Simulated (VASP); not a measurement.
# Si (P6_3/mmc) in VASP: a series of runs

Si is run at these levels: PBE, PBEsol; tasks: single point, relaxation of cell and atoms.

Everything below comes from runs of VASP 6.6.1. Logs are shortened: lines on timing, memory, paths and dates and some standing lists are left out, and cuts for length are marked.

### Step 1. The cell of the first run

Symmetry: P6_3/mmc, No. 194, hexagonal system. Conventional cell: a = 2.690 Å, b = 2.690 Å, c = 4.573 Å, α = 90.00°, β = 90.00°, γ = 120.00°. Si (site symmetry -6m2) has 12 Si at 2.69 to 2.76 Å within 3.5 Å.

### Step 2. Single point, PBE

Contents of INCAR:

```
  ALGO = Normal
  EDIFF = 1E-6
  ENCUT = 520
  GGA = PE
  ISIF = 2
  ISMEAR = -1
  LASPH = True
  LCHARG = False
  LREAL = False
  LWAVE = False
  NBANDS = 11
  NELM = 100
  PREC = Accurate
  SIGMA = 0.05
```

Contents of KPOINTS:

```
k-points
0
Gamma
  15 15 8
```

Contents of POSCAR:

```
Si
1.0
    2.6895478028      0.0000000000      0.0000000000
   -1.3447739014      2.3292167219      0.0000000000
    0.0000000000      0.0000000000      4.5725623953
Si
2
Direct
    0.3333333333      0.6666666667      0.2500000000
    0.6666666667      0.3333333333      0.7500000000
```

Potentials or basis: VASP PAW PBE potentials, release 64 (Si).

Launch:

```console
> cat potpaw_PBE.64/Si/POTCAR > POTCAR
> mpirun -np 1 vasp_std > vasp.out
```

OUTCAR:

```text
EDIFF = 1E-6
   ENCUT = 520
   GGA = PE
   ISIF = 2
   ISMEAR = -1
   LASPH = True
   LREAL = False
   NELM = 100
   PREC = Accurate

 ion  position               nearest neighbor table
   1  0.333  0.667  0.250-   2 2.76   2 2.76   2 2.76   2 2.76   2 2.76   2 2.76
   2  0.667  0.333  0.750-   1 2.76   1 2.76   1 2.76   1 2.76   1 2.76   1 2.76

  LATTYP: Found a hexagonal cell.
 ALAT       =     2.6895478028
 C/A-ratio  =     1.7001231176

  Lattice vectors:

 A1 = (   2.6895478028,   0.0000000000,   0.0000000000)
 A2 = (  -1.3447739014,   2.3292167219,   0.0000000000)
 A3 = (   0.0000000000,   0.0000000000,   4.5725623953)

Analysis of symmetry for initial positions (statically):
=====================================================================
 Subroutine PRICEL returns:
 Original cell was already a primitive cell.

 Routine SETGRP: Setting up the symmetry group for a
 hexagonal supercell.

 Subroutine GETGRP returns: Found 24 space group operations
 (whereof 12 operations were pure point group operations)
 out of a pool of 24 trial point group operations.

The static configuration has the point symmetry D_3d.
 The point group associated with its full space group is D_6h.

Analysis of symmetry for dynamics (positions and initial velocities):
=====================================================================
 Subroutine PRICEL returns:
 Original cell was already a primitive cell.

 Routine SETGRP: Setting up the symmetry group for a
 hexagonal supercell.

 Subroutine GETGRP returns: Found 24 space group operations
 (whereof 12 operations were pure point group operations)
 out of a pool of 24 trial point group operations.

The dynamic configuration has the point symmetry D_3d.
 The point group associated with its full space group is D_6h.

 Subroutine INISYM returns: Found 24 space group operations
 (whereof 12 operations are pure point group operations),
 and found     1 'primitive' translations

----------------------------------------------------------------------------------------

                                     Primitive cell

  volume of cell :      28.6450

  direct lattice vectors                    reciprocal lattice vectors
     2.689547803  0.000000000  0.000000000     0.371809714  0.214664439  0.000000000
    -1.344773901  2.329216722  0.000000000     0.000000000  0.429328877  0.000000000
     0.000000000  0.000000000  4.572562395     0.000000000  0.000000000  0.218695758

  length of vectors
     2.689547803  2.689547803  4.572562395     0.429328877  0.429328877  0.218695758

  position of ions in fractional coordinates (direct lattice)
     0.333333333  0.666666667  0.250000000
     0.666666667  0.333333333  0.750000000

  ion indices of the primitive-cell ions
   primitive index   ion index
                 1           1
                 2           2

----------------------------------------------------------------------------------------

 KPOINTS: k-points

Automatic generation of k-mesh.
 Grid dimensions read from file:
 generate k-points for:   15   15    8

 Generating k-lattice:

  Cartesian coordinates                     Fractional coordinates (reciprocal lattice)
     0.024787314  0.014310963  0.000000000     0.066666667  0.000000000  0.000000000
     0.000000000  0.028621925  0.000000000     0.000000000  0.066666667  0.000000000
     0.000000000  0.000000000  0.027336970     0.000000000  0.000000000  0.125000000

  Length of vectors
     0.028621925  0.028621925  0.027336970

  Shift w.r.t. Gamma in fractional coordinates (k-lattice)
     0.000000000  0.000000000  0.000000000

 Subroutine IBZKPT returns following result:
 ===========================================

 Found    135 irreducible k-points:

 Following reciprocal coordinates:
            Coordinates               Weight
  0.000000  0.000000  0.000000      1.000000
  0.066667 -0.000000  0.000000      6.000000
  0.133333  0.000000  0.000000      6.000000
  0.200000  0.000000  0.000000      6.000000
  0.266667  0.000000  0.000000      6.000000
  0.333333  0.000000  0.000000      6.000000
[... 16 lines left out ...]
  0.333333  0.200000  0.000000     12.000000
  0.400000  0.200000  0.000000      6.000000
 [... further k-points ...]
   k-points           NKPTS =    135   k-points in BZ     NKDIM =    135   number of bands    NBANDS=     11
   number of dos      NEDOS =    301   number of ions     NIONS =      2
   total plane-waves  NPLWV =  14400
   dimension x,y,z NGX =    20 NGY =   20 NGZ =   36
   dimension x,y,z NGXF=    40 NGYF=   40 NGZF=   72
   ions per type =               2
   NGX,Y,Z   is equivalent  to a cutoff of  12.36, 12.36, 13.09 a.u.
   NGXF,Y,Z  is equivalent  to a cutoff of  24.72, 24.72, 26.18 a.u.
 SYSTEM =  unknown system
   PREC   = accura    normal or accurate (medium, high low for compatibility)
   ISTART =      0    job   : 0-new  1-cont  2-samecut
   ICHARG =      2    charge: 1-file 2-atom 10-const
   ISPIN  =      1    spin polarized calculation?
   LNONCOLLINEAR =      F non collinear calculations
   LSORBIT =      F    spin-orbit coupling
   LASPH  =      T    aspherical Exc in radial PAW
   ENCUT  =  520.0 eV  38.22 Ry    6.18 a.u.   5.00  5.00  8.50*2*pi/ulx,y,z
   NELM   =    100;   NELMIN=  2; NELMDL= -5     # of ELM steps
   EDIFF  = 0.1E-05   stopping-criterion for ELM
   LREAL  =      F    real-space projection
   EDIFFG = 0.1E-04   stopping-criterion for IOM
   NSW    =      0    number of steps for IOM
   IBRION =     -1    ionic relax: 0-MD 1-quasi-New 2-CG
   NFREE  =      0    steps in history (QN), initial steepest desc. (CG)
   ISIF   =      2    stress and relaxation
   ISYM   =      2    0-nonsym 1-usesym 2-fastsym
   POTIM  = 0.5000    time-step for ionic-motion
   TEBEG  =    0.0;   TEEND  =   0.0 temperature during run
   PSTRESS=    0.0 pullay stress
   NELECT =       8.0000    total number of electrons
   NUPDOWN=      -1.0000    fix difference up-down
   EMIN   =  10.00;   EMAX   =-10.00  energy-range for DOS
   EFERMI =   0.00;   METHOD = LEGACY
   ISMEAR =    -1;   SIGMA  =   0.05  broadening in eV -4-tet -1-fermi 0-gaus
   EFERMI_NEDOS =   21; number of points for ismear=-14 and -15
   IALGO  =     38    algorithm
   IMIX   =      4    mixing-type and parameters
     AMIX     =   0.40;   BMIX     =  1.00
     AMIX_MAG =   1.60;   BMIX_MAG =  1.00
  volume/ion in A,a.u.               =      14.32        96.65
  Fermi-wavevector in a.u.,A,eV,Ry     =   1.070094  2.022184 15.580045  1.145101
  Thomas-Fermi vector in A             =   2.205793
   LORBIT       =      0    0 simple, 1 ext, 2 COOP (PROOUT), +10 PAW based schemes
   GGA     = PE    functional components
   LHFCALC =     F    Hartree Fock is set to
   AEXX    =    0.0000 exact exchange contribution
   IVDW    =     0    specifies the selected vdW correction
   LEPSILON=     F    determine dielectric tensor
   LRPA    =     F    only Hartree local field effects (RPA)
 non-spin polarized calculation
  energy-cutoff  :      520.00
  volume of cell :       28.64
 maximum number of plane-waves:       792
 NGX is ok and might be reduce to    20
   NGX =  9   NGY =  9   NGZ = 17

 number of electron       8.0000000 magnetization

 Free energy of the ion-electron system (eV)
  ---------------------------------------------------
  ext. energy  EPLUGINS =         0.00000000
  ---------------------------------------------------
  free energy    TOTEN  =        -9.83890989 eV

  energy without entropy =       -9.83225945  energy(sigma->0) =       -9.83558467

 E-fermi :  10.3296     XC(G=0): -11.2356

 val. band max:       10.3090456082   @ k =   0.4000   0.0000   0.1250
 cond. band min:      10.3319827434   @ k =   0.2667   0.2000   0.5000
 fundamental gap:      0.0229371351
 Fermi energy:        10.3295778172

 k-point     1 :       0.0000    0.0000    0.0000
  band No.  band energies     occupation
      1      -4.2481      2.00000
      2       2.0942      2.00000
      3       3.1222      2.00000
      4      19.1954      0.00000
      5      19.1954      0.00000
      6      20.5052      0.00000
      7      20.5052      0.00000
      8      20.6740      0.00000
      9      21.1580      0.00000
     10      23.5631      0.00000
     11      24.1914      0.00000

 k-point     2 :       0.0667   -0.0000    0.0000
  band No.  band energies     occupation
      1      -4.1290      2.00000
      2       2.2117      2.00000
      3       3.2349      2.00000
      4      17.4820      0.00000
      5      18.2981      0.00000
      6      19.9953      0.00000
      7      20.6408      0.00000
      8      21.4247      0.00000
      9      21.9995      0.00000
     10      22.6011      0.00000
     11      23.4189      0.00000

 k-point     3 :       0.1333    0.0000    0.0000
  band No.  band energies     occupation
      1      -3.7721      2.00000
      2       2.5637      2.00000
      3       3.5724      2.00000
      4      14.8544      0.00000
      5      17.1275      0.00000
      6      19.0915      0.00000
      7      20.2748      0.00000
      8      20.3001      0.00000
      9      21.5819      0.00000
     10      22.6687      0.00000
     11      23.1763      0.00000

 k-point     4 :       0.2000    0.0000    0.0000
  band No.  band energies     occupation
      1      -3.1789      2.00000
      2       3.1477      2.00000
      3       4.1340      2.00000
      4      12.2171      0.00000
      5      16.1130      0.00000
      6      17.7077      0.00000
      7      18.3969      0.00000
      8      18.7828      0.00000
      9      20.8070      0.00000
     10      22.4230      0.00000
     11      22.9841      0.00000

 k-point     5 :       0.2667    0.0000    0.0000
  band No.  band energies     occupation
      1      -2.3515      2.00000
      2       3.9597      2.00000
      3       4.9174      2.00000
      4       9.7068      1.99999
      5      15.2921      0.00000
      6      15.4783      0.00000
      7      16.6092      0.00000
      8      17.5147      0.00000
      9      20.0909      0.00000
     10      22.4865      0.00000
     11      22.9261      0.00000
[... 211 lines left out ...]
 k-point    21 :       0.2000    0.2000    0.0000
  band No.  band energies     occupation
      1      -1.0587      2.00000
      2       5.2208      2.00000
      3       6.1404      2.00000
      4       9.0135      2.00000
      5       9.5424      2.00000
      6      14.9296      0.00000
      7      15.2014      0.00000
      8      15.3564      0.00000
      9      17.7073      0.00000
     10      23.3273      0.00000
     11      24.2014      0.00000

 k-point    22 :       0.2667    0.2000    0.0000
  band No.  band energies     occupation
      1       0.1077      2.00000
      2       6.3180      2.00000
      3       7.0400      2.00000
      4       7.2358      2.00000
      5       8.7668      2.00000
      6      12.9728      0.00000
      7      13.7515      0.00000
      8      14.5688      0.00000
      9      16.5986      0.00000
     10      23.3158      0.00000
     11      25.0712      0.00000

 k-point    23 :       0.3333    0.2000    0.0000
  band No.  band energies     occupation
      1       1.4912      2.00000
      2       4.9729      2.00000
      3       7.7020      2.00000
      4       8.4298      2.00000
      5       8.4985      2.00000
      6      11.0628      0.00000
      7      12.0369      0.00000
      8      14.2525      0.00000
      9      16.0668      0.00000
     10      23.0885      0.00000
     11      26.0360      0.00000

 k-point    24 :       0.4000    0.2000    0.0000
  band No.  band energies     occupation
      1       2.8446      2.00000
      2       3.4121      2.00000
      3       8.2581      2.00000
      4       9.0900      2.00000
      5       9.4712      2.00000
      6       9.5353      2.00000
      7      10.8944      0.00002
      8      14.1475      0.00000
      9      15.9070      0.00000
     10      23.0054      0.00000
     11      26.6792      0.00000

 [... further k-points ...]

------------------------ aborting loop because EDIFF is reached ----------------------------------------

  FORCE on cell =-STRESS in cart. coord.  units (eV):
  Direction    XX          YY          ZZ          XY          YZ          ZX
  --------------------------------------------------------------------------------------
  -------------------------------------------------------------------------------------
  Total       -0.0055341     -0.0055341     -0.0019985      0.0000000      0.0000000      0.0000000
  in kB       -0.3095340     -0.3095340     -0.1117797      0.0000000      0.0000000      0.0000000
  external PRESSURE =      -0.2436159 kB  Pullay stress =       0.0000000 kB

 VOLUME and BASIS-vectors are now :
 -----------------------------------------------------------------------------
  energy-cutoff  :      520.00
  volume of cell :       28.64
      direct lattice vectors                 reciprocal lattice vectors
     2.689547803  0.000000000  0.000000000     0.371809714  0.214664439  0.000000000
    -1.344773901  2.329216722  0.000000000     0.000000000  0.429328877  0.000000000
     0.000000000  0.000000000  4.572562395     0.000000000  0.000000000  0.218695758

 POSITION                                       TOTAL-FORCE (eV/Angst)
 -----------------------------------------------------------------------------------
     -0.00000      1.55281      1.14314         0.000000      0.000000      0.000000
      1.34477      0.77641      3.42942        -0.000000     -0.000000      0.000000
 -----------------------------------------------------------------------------------
    total drift:                               -0.000000      0.000000     -0.000000

  FREE ENERGIE OF THE ION-ELECTRON SYSTEM (eV)
  ---------------------------------------------------
  free  energy   TOTEN  =        -9.8389098884 eV

  energy  without entropy=       -9.8322594477  energy(sigma->0) =       -9.83558467
```

Run time: 50 s. Hardware: 1 thread of Intel Xeon 8259CL, shared host; peak memory 0.15 GiB.

What came out:

- Free energy: -9.8389 eV
- Pressure: 0.0 GPa
- Band gap on the k mesh: zero (band 4 reaches 19.20 eV, above the bottom of band 5 at 6.70 eV)

Levels at points of the mesh, in eV from the Fermi level:
```csv
k point,band 2,band 3,band 4,band 5,band 6,band 7
"(0.00, 0.00, 0.00)",-8.24,-7.21,8.87,8.87,10.18,10.18
"(0.00, 0.00, 0.50)",-12.85,0.51,0.51,10.17,10.17,10.17
```

(Part 1 of 3 ends here.)
